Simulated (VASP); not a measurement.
# LaS (Pm-3m) in VASP: further runs

Runs on LaS. Level: PBEsol. Tasks: single point, relaxation of cell and atoms.

All numbers are computed with VASP 6.6.1; they aren't measurements. Logs are shortened: lines on timing, memory, paths and dates and some standing lists are left out, and cuts for length are marked.

## Step 1: The cell of the first run

It takes space group Pm-3m (No. 221, cubic). The conventional cell has a = 3.438 Å, b = 3.438 Å, c = 3.438 Å, α = 90.00°, β = 90.00°, γ = 90.00°. Within 3.9 Å of La (site symmetry m-3m) lie 8 S at 2.98 Å and 6 La at 3.44 Å. S (site symmetry m-3m) has 8 La at 2.98 Å and 6 S at 3.44 Å within 3.9 Å.

## Step 2: Single point, PBEsol

The input, INCAR:

```
SYSTEM = LaS
PREC = Accurate ; ENCUT = 500
EDIFF = 1E-6 ; ISMEAR = 0
SIGMA = 0.1 ; LREAL = .False.
LASPH = .True. ; NELM = 200
ALGO = Normal ; ISIF = 2
LWAVE = .False. ; LCHARG = .False.
GGA = PS ; NBANDS = 16
GGA_COMPAT = .False. ; LMAXMIX = 6
```

The input, KPOINTS:

```
regular mesh
0
Gamma
  12 12 12
  0 0 0
```

The input, POSCAR:

```
LaS
1.0
    3.4383396867      0.0000000000      0.0000000000
    0.0000000000      3.4383396867      0.0000000000
    0.0000000000      0.0000000000      3.4383396867
La S
1 1
Direct
    0.0000000000      0.0000000000      0.0000000000
    0.5000000000      0.5000000000      0.5000000000
```

Potentials or basis: VASP PAW PBE potentials, release 64 (La, S).

Run with:

```
$ cat potpaw_PBE.64/La/POTCAR potpaw_PBE.64/S/POTCAR > POTCAR
$ mpirun -np 1 vasp_std > vasp.out
```

OUTCAR:

```text
SYSTEM = LaS
   PREC = Accurate
   ENCUT = 500
   EDIFF = 1E-6
   ISMEAR = 0
   LREAL = .False.
   LASPH = .True.
   NELM = 200
   ISIF = 2
   GGA = PS

 ion  position               nearest neighbor table
   1  0.000  0.000  0.000-   2 2.98   2 2.98   2 2.98   2 2.98   2 2.98   2 2.98   2 2.98   2 2.98

   2  0.500  0.500  0.500-   1 2.98   1 2.98   1 2.98   1 2.98   1 2.98   1 2.98   1 2.98   1 2.98

  LATTYP: Found a simple cubic cell.
 ALAT       =     3.4383396867

  Lattice vectors:

 A1 = (   3.4383396867,   0.0000000000,   0.0000000000)
 A2 = (   0.0000000000,   3.4383396867,   0.0000000000)
 A3 = (   0.0000000000,   0.0000000000,   3.4383396867)

Analysis of symmetry for initial positions (statically):
=====================================================================
 Subroutine PRICEL returns:
 Original cell was already a primitive cell.

 Routine SETGRP: Setting up the symmetry group for a
 simple cubic supercell.

 Subroutine GETGRP returns: Found 48 space group operations
 (whereof 48 operations were pure point group operations)
 out of a pool of 48 trial point group operations.

The static configuration has the point symmetry O_h .

Analysis of symmetry for dynamics (positions and initial velocities):
=====================================================================
 Subroutine PRICEL returns:
 Original cell was already a primitive cell.

 Routine SETGRP: Setting up the symmetry group for a
 simple cubic supercell.

 Subroutine GETGRP returns: Found 48 space group operations
 (whereof 48 operations were pure point group operations)
 out of a pool of 48 trial point group operations.

The dynamic configuration has the point symmetry O_h .

 Subroutine INISYM returns: Found 48 space group operations
 (whereof 48 operations are pure point group operations),
 and found     1 'primitive' translations

----------------------------------------------------------------------------------------

                                     Primitive cell

  volume of cell :      40.6487

  direct lattice vectors                    reciprocal lattice vectors
     3.438339687  0.000000000  0.000000000     0.290838047  0.000000000  0.000000000
     0.000000000  3.438339687  0.000000000     0.000000000  0.290838047  0.000000000
     0.000000000  0.000000000  3.438339687     0.000000000  0.000000000  0.290838047

  length of vectors
     3.438339687  3.438339687  3.438339687     0.290838047  0.290838047  0.290838047

  position of ions in fractional coordinates (direct lattice)
     0.000000000  0.000000000  0.000000000
     0.500000000  0.500000000  0.500000000

  ion indices of the primitive-cell ions
   primitive index   ion index
                 1           1
                 2           2

----------------------------------------------------------------------------------------

 KPOINTS: regular mesh

Automatic generation of k-mesh.
 Grid dimensions read from file:
 generate k-points for:   12   12   12

 Generating k-lattice:

  Cartesian coordinates                     Fractional coordinates (reciprocal lattice)
     0.024236504  0.000000000  0.000000000     0.083333333  0.000000000  0.000000000
     0.000000000  0.024236504  0.000000000     0.000000000  0.083333333  0.000000000
     0.000000000  0.000000000  0.024236504     0.000000000  0.000000000  0.083333333

  Length of vectors
     0.024236504  0.024236504  0.024236504

  Shift w.r.t. Gamma in fractional coordinates (k-lattice)
     0.000000000  0.000000000  0.000000000

 Subroutine IBZKPT returns following result:
 ===========================================

 Found     84 irreducible k-points:

 Following reciprocal coordinates:
            Coordinates               Weight
  0.000000  0.000000  0.000000      1.000000
  0.083333  0.000000  0.000000      6.000000
  0.166667  0.000000  0.000000      6.000000
  0.250000  0.000000  0.000000      6.000000
  0.333333  0.000000  0.000000      6.000000
  0.416667  0.000000  0.000000      6.000000
[... 16 lines left out ...]
  0.333333  0.333333  0.000000     12.000000
[... 43 lines left out ...]

 val. band max:       11.2069904959   @ k =   0.2500   0.2500   0.0833
 cond. band min:      11.2358061334   @ k =   0.5000   0.3333   0.0833
 fundamental gap:      0.0288156375
 Fermi energy:        11.2283257037

 k-point     1 :       0.0000    0.0000    0.0000
  band No.  band energies     occupation
      1     -21.7612      2.00000
      2      -4.8570      2.00000
      3      -4.8570      2.00000
      4      -4.8570      2.00000
      5      -3.0825      2.00000
      6       8.8111      2.00000
[... 8 lines left out ...]
     15      14.0606      0.00000
     16      14.0606      0.00000

 k-point     2 :       0.0833    0.0000    0.0000
  band No.  band energies     occupation
      1     -21.7481      2.00000
      2      -5.1289      2.00000
      3      -4.8416      2.00000
      4      -4.8416      2.00000
      5      -2.8483      2.00000
      6       8.2466      2.00000
[... 8 lines left out ...]
     15      14.0075      0.00000
     16      14.0077      0.00000

 k-point     3 :       0.1667    0.0000    0.0000
  band No.  band energies     occupation
      1     -21.7120      2.00000
      2      -5.6881      2.00000
      3      -4.7991      2.00000
      4      -4.7991      2.00000
      5      -2.3785      2.00000
      6       7.3824      2.00000
[... 8 lines left out ...]
     15      13.9120      0.00000
     16      13.9120      0.00000

 k-point     4 :       0.2500    0.0000    0.0000
  band No.  band energies     occupation
      1     -21.6618      2.00000
      2      -6.2709      2.00000
      3      -4.7399      2.00000
      4      -4.7399      2.00000
      5      -1.8835      2.00000
      6       6.4632      2.00000
[... 8 lines left out ...]
     15      13.8494      0.00000
     16      13.8494      0.00000
[... 324 lines left out ...]
 k-point    22 :       0.5000    0.2500    0.0000
  band No.  band energies     occupation
      1     -21.4684      2.00000
      2      -6.8019      2.00000
      3      -5.5336      2.00000
      4      -4.5272      2.00000
      5      -1.6703      2.00000
      6       5.9702      2.00000
[... 8 lines left out ...]
     15      13.6919      0.00000
     16      13.8450      0.00000

 k-point    23 :       0.3333    0.3333    0.0000
  band No.  band energies     occupation
      1     -21.4706      2.00000
      2      -6.3559      2.00000
      3      -5.9841      2.00000
      4      -4.5319      2.00000
      5      -1.8043      2.00000
      6       6.2131      2.00000
[... 8 lines left out ...]
     15      13.4470      0.00000
     16      13.9419      0.00000

 k-point    24 :       0.4167    0.3333    0.0000
  band No.  band energies     occupation
      1     -21.4353      2.00000
      2      -6.4908      2.00000
      3      -5.9764      2.00000
      4      -4.4948      2.00000
      5      -1.9799      2.00000
      6       6.4083      2.00000
[... 8 lines left out ...]
     15      13.5489      0.00000
     16      13.8659      0.00000

 [... further k-points ...]

------------------------ aborting loop because EDIFF is reached ----------------------------------------

  FORCE on cell =-STRESS in cart. coord.  units (eV):
  Direction    XX          YY          ZZ          XY          YZ          ZX
  --------------------------------------------------------------------------------------
  -------------------------------------------------------------------------------------
  Total        1.7975962      1.7975962      1.7975962     -0.0000000     -0.0000000      0.0000000
  in kB       70.8526957     70.8526957     70.8526957     -0.0000000     -0.0000000      0.0000000
  external PRESSURE =      70.8526957 kB  Pullay stress =       0.0000000 kB

 VOLUME and BASIS-vectors are now :
 -----------------------------------------------------------------------------
  energy-cutoff  :      500.00
  volume of cell :       40.65
      direct lattice vectors                 reciprocal lattice vectors
     3.438339687  0.000000000  0.000000000     0.290838047  0.000000000  0.000000000
     0.000000000  3.438339687  0.000000000     0.000000000  0.290838047  0.000000000
     0.000000000  0.000000000  3.438339687     0.000000000  0.000000000  0.290838047

 POSITION                                       TOTAL-FORCE (eV/Angst)
 -----------------------------------------------------------------------------------
      0.00000      0.00000      0.00000         0.000000      0.000000      0.000000
      1.71917      1.71917      1.71917         0.000000      0.000000      0.000000
 -----------------------------------------------------------------------------------
    total drift:                                0.000000      0.000000      0.000000

  FREE ENERGIE OF THE ION-ELECTRON SYSTEM (eV)
  ---------------------------------------------------
  free  energy   TOTEN  =       -13.5830885954 eV

  energy  without entropy=      -13.5757442555  energy(sigma->0) =      -13.57941643
```

Run time: 96 s. Hardware: 1 thread of Intel Xeon 8481C, shared host; peak memory 0.21 GiB.

What came out:

- Free energy: -13.5831 eV
- Pressure: 7.1 GPa
- Band gap on the k mesh: zero (an odd number of electrons rules out a gap without spin polarisation)

Levels at points of the mesh, in eV from the Fermi level:
```csv
k point,band 6,band 7,band 8,band 9,band 10,band 11
"(0.00, 0.00, 0.00)",-2.42,-2.42,-2.42,-2.08,-2.08,1.99
"(0.50, 0.00, 0.00)",-6.36,-3.53,-3.53,-0.68,0.87,1.83
"(0.50, 0.50, 0.00)",-4.07,-4.07,-2.54,-0.70,1.35,1.63
"(0.50, 0.50, 0.50)",-6.59,-6.59,-6.59,2.11,2.11,2.11
```

Caveat: the cell stands under pressure; the PAW data sets were made with another functional, which shifts forces and pressure a little; spin-orbit coupling is left out, which moves the levels of the heavy elements; an odd number of electrons without spin polarisation forces a metal; a magnetic or distorted state may lie lower.

## Step 3: Single point, PBEsol

This run uses another cell than the first one, of 18.78 Å³/atom.

The input, INCAR:

```
ALGO = Normal
EDIFF = 1E-6
ENCUT = 500
GGA = PS
GGA_COMPAT = F
ISIF = 2
ISMEAR = 0
LASPH = T
LCHARG = F
LMAXMIX = 6
LREAL = F
LWAVE = F
NBANDS = 16
NELM = 200
PREC = Accurate
SIGMA = 0.1
```

The input, KPOINTS:

```
k-points
0
Gamma
  12 12 12
```

The input, POSCAR:

```
LaS
1.0
    3.3489912522      0.0000000000      0.0000000000
    0.0000000000      3.3489912522      0.0000000000
    0.0000000000      0.0000000000      3.3489912522
La S
1 1
Direct
    0.0000000000      0.0000000000      0.0000000000
    0.5000000000      0.5000000000      0.5000000000
```

Potentials or basis: VASP PAW PBE potentials, release 64 (La, S).

Run with:

```
$ cat potpaw_PBE.64/La/POTCAR potpaw_PBE.64/S/POTCAR > POTCAR
$ mpirun -np 1 vasp_std > vasp.out
```

Wall time 40 s (1 thread of Intel Xeon (Emerald Rapids), shared host); peak memory 0.18 GiB.

Results (log left out):

| Property | Result |
| --- | --- |
| Free energy | -13.3478 eV |
| Pressure | 17.9 GPa |
| Band gap on the k mesh | zero (an odd number of electrons rules out a gap without spin polarisation) |

Levels at points of the mesh, in eV from the Fermi level:
```csv
k point,band 6,band 7,band 8,band 9,band 10,band 11
"(0.00, 0.00, 0.00)",-2.37,-2.37,-2.36,-2.36,-2.36,2.19
"(0.50, 0.00, 0.00)",-6.63,-3.72,-3.72,-0.80,0.79,2.04
"(0.50, 0.50, 0.00)",-4.06,-4.06,-2.63,-0.72,1.56,1.60
"(0.50, 0.50, 0.50)",-7.08,-7.08,-7.08,2.36,2.36,2.36
```

Caveat: the cell stands under pressure; the PAW data sets were made with another functional, which shifts forces and pressure a little; spin-orbit coupling is left out, which moves the levels of the heavy elements; an odd number of electrons without spin polarisation forces a metal; a magnetic or distorted state may lie lower.

## Step 4: Single point, PBEsol

This run uses another cell than the first one, of 17.56 Å³/atom.

The input, INCAR:

```
SYSTEM = LaS
PREC = Accurate ; ENCUT = 500
EDIFF = 1E-6 ; ISMEAR = 0
SIGMA = 0.1 ; LREAL = .False.
LASPH = .True. ; NELM = 200
ALGO = Normal ; ISIF = 2
LWAVE = .False. ; LCHARG = .False.
GGA = PS ; NBANDS = 16
GGA_COMPAT = .False. ; LMAXMIX = 6
```

The input, KPOINTS:

```
regular mesh
0
Gamma
  12 12 12
  0 0 0
```

The input, POSCAR:

```
LaS
1.0
    3.2748761502      0.0000000000      0.0000000000
    0.0000000000      3.2748761502      0.0000000000
    0.0000000000      0.0000000000      3.2748761502
La S
1 1
Direct
    0.0000000000      0.0000000000      0.0000000000
    0.5000000000      0.5000000000      0.5000000000
```

Run with:

```
$ cat potpaw_PBE.64/La/POTCAR potpaw_PBE.64/S/POTCAR > POTCAR
$ mpirun -np 1 vasp_std > vasp.out
```

Wall time 26 s (1 thread of Intel Xeon (Emerald Rapids), shared host); peak memory 0.18 GiB.

The run converged. Its results:

```
Free energy            : -12.9877 eV
Pressure               : 29.9 GPa
Band gap on the k mesh : zero (an odd number of electrons rules out a gap without spin polarisation)
```

Levels at points of the mesh, in eV from the Fermi level:
```
           k point  band 4  band 5  band 6  band 7  band 8  band 9  band 10  band 11  band 12  band 13
(0.00, 0.00, 0.00)  -15.76  -14.77   -2.66   -2.66   -2.29   -2.29    -2.29     2.34     2.34     2.34
(0.50, 0.00, 0.00)  -15.36  -11.80   -6.84   -3.89   -3.89   -0.93     0.66     2.20     2.35     2.35
(0.50, 0.50, 0.00)  -15.06  -14.31   -4.04   -4.04   -2.72   -0.73     1.56     1.56     1.74     2.41
(0.50, 0.50, 0.50)  -17.25  -13.13   -7.53   -7.53   -7.53    2.58     2.58     2.58     3.04     3.04
```

Caveat: the cell stands under pressure; the PAW data sets were made with another functional, which shifts forces and pressure a little; spin-orbit coupling is left out, which moves the levels of the heavy elements; an odd number of electrons without spin polarisation forces a metal; a magnetic or distorted state may lie lower.

## Step 5: Single point, PBEsol

This run uses another cell than the first one, of 15.55 Å³/atom.

The input, INCAR:

```
ALGO = Normal ; EDIFF = 1E-6
ENCUT = 500 ; GGA = PS
GGA_COMPAT = F ; ISIF = 2
ISMEAR = 0 ; LASPH = T
LCHARG = T ; LELF = T
LMAXMIX = 6 ; LREAL = F
LVHAR = T ; LWAVE = F
NBANDS = 16 ; NELM = 200
PREC = Accurate ; SIGMA = 0.1
```

The input, KPOINTS:

```
k-points
0
Gamma
  12 12 12
```

The input, POSCAR:

```
LaS
1.0
    3.1448700082      0.0000000000      0.0000000000
    0.0000000000      3.1448700082      0.0000000000
    0.0000000000      0.0000000000      3.1448700082
La S
1 1
Direct
    0.0000000000      0.0000000000      0.0000000000
    0.5000000000      0.5000000000      0.5000000000
```

Run with:

```
$ cat potpaw_PBE.64/La/POTCAR potpaw_PBE.64/S/POTCAR > POTCAR
$ mpirun -np 1 vasp_std > vasp.out
```

Wall time 26 s (1 thread of Intel Xeon 8481C, shared host); peak memory 0.18 GiB.

The run converged. Its results:

```
Free energy            : -11.8928 eV
Pressure               : 59.8 GPa
Band gap on the k mesh : zero (an odd number of electrons rules out a gap without spin polarisation)
```

Levels at points of the mesh, in eV from the Fermi level:
```tsv
k point	band 5	band 6	band 7	band 8	band 9	band 10	band 11	band 12
(0.00, 0.00, 0.00)	-15.11	-3.27	-3.27	-2.11	-2.11	-2.11	2.56	2.56
(0.50, 0.00, 0.00)	-11.34	-7.23	-4.27	-4.27	-1.23	0.28	2.46	2.59
(0.50, 0.50, 0.00)	-14.56	-3.97	-3.97	-2.94	-0.77	1.41	1.41	2.07
(0.50, 0.50, 0.50)	-13.42	-8.45	-8.45	-8.45	2.93	2.93	2.93	3.47
```

Caveat: the cell stands under pressure; the PAW data sets were made with another functional, which shifts forces and pressure a little; spin-orbit coupling is left out, which moves the levels of the heavy elements; an odd number of electrons without spin polarisation forces a metal; a magnetic or distorted state may lie lower.

## Step 6: Relaxation of cell and atoms, PBEsol, target pressure 60 GPa, at which the enthalpy is minimised

This run uses another cell than the first one, of 15.55 Å³/atom.

The input, INCAR:

```
ALGO = Normal
EDIFF = 1E-7
EDIFFG = -0.004
ENCUT = 500
GGA = PS
GGA_COMPAT = False
IBRION = 2
ISIF = 3
ISMEAR = 0
LASPH = True
LCHARG = False
LMAXMIX = 6
LREAL = False
LWAVE = False
NELM = 200
NELMIN = 4
NSW = 70
PREC = Accurate
PSTRESS = 600.0
SIGMA = 0.1
```

KPOINTS is that of step 5.

POSCAR is that of step 5.

Potentials or basis: VASP PAW PBE potentials, release 64 (La, S).

Run with:

```
$ cat potpaw_PBE.64/La/POTCAR potpaw_PBE.64/S/POTCAR > POTCAR
$ mpirun -np 1 vasp_std > vasp.out
```

Wall time 42 s (1 thread of Intel Xeon 8481C, shared host); peak memory 0.18 GiB.

Results (log left out):

```
Free energy                                                : -11.8867 eV
Relaxed volume                                             : 15.54 Å³/atom
Relaxed cell                                               : a = 3.144 Å, b = 3.144 Å, c = 3.144 Å, α = 90.00°, β = 90.00°, γ = 90.00°
Space group after relaxing (to 0.1 Å)                      : Pm-3m (No. 221)
Energy change on relaxing (the run minimises the enthalpy) : +3.1 meV/atom
Ionic steps                                                : 3
Pressure after relaxing                                    : 60.0 GPa
Band gap on the k mesh                                     : zero (an odd number of electrons rules out a gap without spin polarisation)
```

The path:
| step | energy change (eV) | largest force (eV/Å) | pressure (GPa) | volume (Å³) |
| --- | --- | --- | --- | --- |
| 1 | 0.0000 | 0.0000 | 59.85 | 31.10 |
| 2 | 0.0252 | 0.0000 | 60.50 | 31.04 |
| 3 | 0.0062 | 0.0000 | 60.00 | 31.09 |

Final structure:
```cif
data_structure
_symmetry_space_group_name_H-M 'P 1'
_symmetry_Int_Tables_number 1
_cell_length_a 3.1443
_cell_length_b 3.1443
_cell_length_c 3.1443
_cell_angle_alpha 90.000
_cell_angle_beta 90.000
_cell_angle_gamma 90.000
_cell_volume 31.09
loop_
_atom_site_label
_atom_site_type_symbol
_atom_site_fract_x
_atom_site_fract_y
_atom_site_fract_z
_atom_site_occupancy
La1 La 0.00000 0.00000 0.00000 1
S1 S 0.50000 0.50000 0.50000 1
```

Levels at points of the mesh, in eV from the Fermi level:
```tsv
k point	band 6	band 7	band 8	band 9	band 10	band 11
(0.00, 0.00, 0.00)	-3.28	-3.28	-2.11	-2.11	-2.11	2.56
(0.50, 0.00, 0.00)	-7.23	-4.27	-4.27	-1.23	0.28	2.46
(0.50, 0.50, 0.00)	-3.97	-3.97	-2.94	-0.77	1.41	1.41
(0.50, 0.50, 0.50)	-8.46	-8.46	-8.46	2.93	2.93	2.93
```

Caveat: the cell is relaxed towards a set pressure, so the run minimises the enthalpy, not the energy; the PAW data sets were made with another functional, which shifts forces and pressure a little; spin-orbit coupling is left out, which moves the levels of the heavy elements; an odd number of electrons without spin polarisation forces a metal; a magnetic or distorted state may lie lower.

## Step 7: Summary

| task | cell | gap on the mesh (eV) | pressure (GPa) |
| --- | --- | --- | --- |
| single point | a = 3.438 Å, 2 atoms | none | 7.1 |
| single point | a = 3.349 Å, 2 atoms | none | 17.9 |
| single point | a = 3.275 Å, 2 atoms | none | 29.9 |
| single point | a = 3.145 Å, 2 atoms | none | 59.8 |
| relaxation of cell and atoms | relaxed to 60 GPa from a = 3.145 Å, 2 atoms | none | 60.0 |

Alike in all rows: level PBEsol; potentials or basis VASP PAW PBE potentials, release 64 (La, S); no spin polarisation; k mesh 12 × 12 × 12; cutoff (eV) 500; smearing gaussian 0.1 eV.

Caveats: the PAW data sets were made with another functional, which shifts forces and pressure a little; spin-orbit coupling is left out, which moves the levels of the heavy elements; an odd number of electrons without spin polarisation forces a metal; a magnetic or distorted state may lie lower; the cell stands under pressure (at least some runs); the cell is relaxed towards a set pressure, so the run minimises the enthalpy, not the energy (at least some runs).

Absolute energies hang on the potentials; compare differences alone.

The gap in the log of VASP goes by the Fermi energy; the results here count the filled bands.